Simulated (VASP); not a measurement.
Input of a VASP 6.6.1 run:

INCAR

```
SYSTEM = NbSiO4
ALGO     = Fast           ! electronic algorithm
EDIFF    = 1E-5           ! SCF threshold, eV
EDIFFG   = -0.03          ! ionic threshold
ENCUT    = 520            ! plane-wave cutoff, eV
GGA      = PE             ! functional
IBRION   = 2              ! ionic algorithm
ISIF     = 3              ! what is computed and relaxed
ISMEAR   = 0              ! smearing method
ISYM     = 0            
KPAR     = 4            
LASPH    = .True.         ! aspherical terms in the spheres
LCHARG   = .False.        ! write CHGCAR
LREAL    = Auto         
LWAVE    = .False.        ! write WAVECAR
NELM     = 80             ! most SCF steps
NSW      = 110            ! ionic steps
PREC     = Normal         ! precision mode
SIGMA    = 0.15           ! smearing width, eV
```

Contents of KPOINTS:

```
k-points
0
Gamma
  5 5 4
  0 0 0
```

File POSCAR:

```
NbSiO4
1.0
    3.0160335100     -4.2314651600     -0.0455988100
    2.8210546800      4.0961336700      0.1048254000
    0.0618575200      0.1090448000      6.0286014000
Nb Si O
2 2 8
Direct
    0.0063988400      0.9929246200      0.0094969300
    0.9844512100      0.0286963000      0.5027311800
    0.6446765600      0.3493394100      0.2267291400
    0.2914544100      0.6625755900      0.7991878700
    0.7561261700      0.2505748000      0.4743289600
    0.7905628600      0.2533234700      0.0561236900
    0.2782375000      0.2510121400      0.2201336600
    0.7905112100      0.7310088900      0.2407473500
    0.2447787200      0.7330271400      0.5179861800
    0.2172008300      0.7733603600      0.9554341200
    0.2379025700      0.3147640900      0.7355354500
    0.6942441000      0.7701040000      0.7368505500
```

Potentials or basis: VASP PAW PBE potentials, release 64 (Nb_sv, Si, O).

Launch:

```sh
$ cat potpaw_PBE.64/Nb_sv/POTCAR potpaw_PBE.64/Si/POTCAR potpaw_PBE.64/O/POTCAR > POTCAR
$ mpirun -np 4 vasp_std > vasp.out
```

Q: Estimate the space group after relaxing (to 0.05 Å).

A: Amm2 (No. 38).

Q: Predict the relaxed volume.

A: 11.91 Å³/atom.

Final structure:
```cif
data_structure
_symmetry_space_group_name_H-M 'P 1'
_symmetry_Int_Tables_number 1
_cell_length_a 5.0242
_cell_length_b 5.0269
_cell_length_c 6.0449
_cell_angle_alpha 89.999
_cell_angle_beta 90.018
_cell_angle_gamma 110.568
_cell_volume 142.94
loop_
_atom_site_label
_atom_site_type_symbol
_atom_site_fract_x
_atom_site_fract_y
_atom_site_fract_z
_atom_site_occupancy
Nb1 Nb 0.99378 0.01061 0.98003 1
Nb2 Nb 0.99323 0.01016 0.51587 1
Si1 Si 0.63978 0.36442 0.24787 1
Si2 Si 0.34335 0.66007 0.74795 1
O1 O 0.76118 0.24180 0.46250 1
O2 O 0.76250 0.24310 0.03328 1
O3 O 0.28445 0.23109 0.24764 1
O4 O 0.77249 0.71972 0.24817 1
O5 O 0.22919 0.77440 0.53065 1
O6 O 0.22948 0.77465 0.96528 1
O7 O 0.23222 0.30890 0.74779 1
O8 O 0.69489 0.77179 0.74824 1
```

The PBE cell relaxation behind this (12 atoms in its input) took 71 min on 4 MPI ranks of Intel Xeon Platinum 8488C (Sapphire Rapids). The host was shared with other jobs, which can slow a run.
